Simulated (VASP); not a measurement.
A convergence study with VASP on WSe$_{2}$ (2H layered): one setting is varied, all else stays as given below, so the limit is that of these other settings. ε∞ is the independent-particle value.

```
WSe2
1.0
    1.64000    -2.84056     0.00000
    1.64000     2.84056     0.00000
    0.00000     0.00000    12.96000
W Se
2 4
Cartesian
  1.64000   0.94686   3.24000
  1.64000  -0.94686   9.72000
  1.64000   0.94686  11.39184
  1.64000  -0.94686   4.91184
  1.64000  -0.94686   1.56816
  1.64000   0.94686   8.04816
```

These are PBEsol GGA, VASP's PBE PAW potentials (set 64) (plane waves; VASP) values and carry that method's errors. The tightest run used: 550 eV cut-off, 7×7×2 Γ-centred mesh, Gaussian smearing of 0.050 eV, potentials W_sv Se.

```csv
setting,mean ε∞,bands
NBANDS = 27,4.11,27
NBANDS = 28,6.48,28
NBANDS = 30,9.08,30
NBANDS = 34,12.10,34
```

**Question.** These are the cheaper rows. Estimate the results at NBANDS = 154, and how far the last row shown lies from them.

**Answer.** 
| quantity | tightest run | last row shown is off by |
|---|---|---|
| mean ε∞ | 14.09 | -1.99 |

The compound is WSe2 in the 2H layered structure. The cell was not relaxed at this level.
